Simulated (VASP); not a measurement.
Given:

```yaml
crystal:
  lattice:
    - [0.00000, 2.27319, 2.27319]
    - [2.27319, 0.00000, 2.27319]
    - [2.27319, 2.27319, 0.00000]
  atoms:
    - { symbol: B, position: [0.00000, 0.00000, 0.00000] }
    - { symbol: P, position: [0.25000, 0.25000, 0.25000] }
```

Calculation: PBE GGA with D4 dispersion, VASP's PBE PAW potentials (set 64) (plane waves; VASP). Numerical set-up: 520 eV cut-off, 10×10×10 Γ-centred mesh, Gaussian smearing of 0.050 eV, potentials B P.

The job: BP (zinc blende), 2 atoms, PBE-D4, static run, 520 eV, 10×10×10 Γ-centred mesh. Roughly how much core time does it take on a busy server core?

About 6 core-seconds (one run on a shared machine, a rough figure). It had 47 irreducible k-points, 8 bands, up to 644 plane waves and 13 electronic steps.

The compound is BP in the zinc blende structure. This cell is one point of a volume scan, at 1.03 of the reference volume.
